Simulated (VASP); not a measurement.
```
CELL_PARAMETERS angstrom
      1.77000    -3.06573     0.00000
      1.77000     3.06573     0.00000
      0.00000     0.00000     5.04000
ATOMIC_POSITIONS crystal
  Pt 0.00000 0.00000 0.00000
  S  0.33333 0.66667 0.23000
  S  0.66667 0.33333 0.77000
```

The base run (VASP): PBE GGA, plane waves, VASP's PBE PAW potentials (set 64). Numerical set-up: 400 eV cut-off, 7×7×4 Γ-centred mesh, Gaussian smearing of 0.050 eV, potentials Pt S.

One setting is varied; ΔE counts from the base run. The base run took about 10 core-seconds. Costs are core time on shared hosts, one run each; read them as rough ratios.

Pressures at a finite cut-off, here 400 eV, hold a Pulay part, which wasn't tested here.

```csv
setting,cost over the base run,electronic steps,ΔE (meV/atom),pressure (GPa)
KPOINTS 2×2×1 Monkhorst-Pack mesh,about 1/4,13,92.5,11.24
KPOINTS 4×4×2 Monkhorst-Pack mesh,about 1/2,14,-0.5,10.08
KPOINTS 5×5×3 Monkhorst-Pack mesh,within a factor of 2,14,-2.2,10.07
base run,reference,14,0.0,10.11
KPOINTS 8×8×5 Monkhorst-Pack mesh,[?],14,[?],[?]
```

Fill in the missing entries.

- KPOINTS 8×8×5 Monkhorst-Pack mesh, cost over the base run: about 3 times
- KPOINTS 8×8×5 Monkhorst-Pack mesh, ΔE (meV/atom): -0.7
- KPOINTS 8×8×5 Monkhorst-Pack mesh, pressure (GPa): 10.10

Left out are runs that failed, have no time on record or changed the cell.

The compound is PtS2 in the 1T layered structure. Neither the cell nor the atomic positions were relaxed at this level: in the base run each S atom feels a force of about 1.0 eV/Å, so the pressures belong to this strained structure and not to relaxed PtS2.
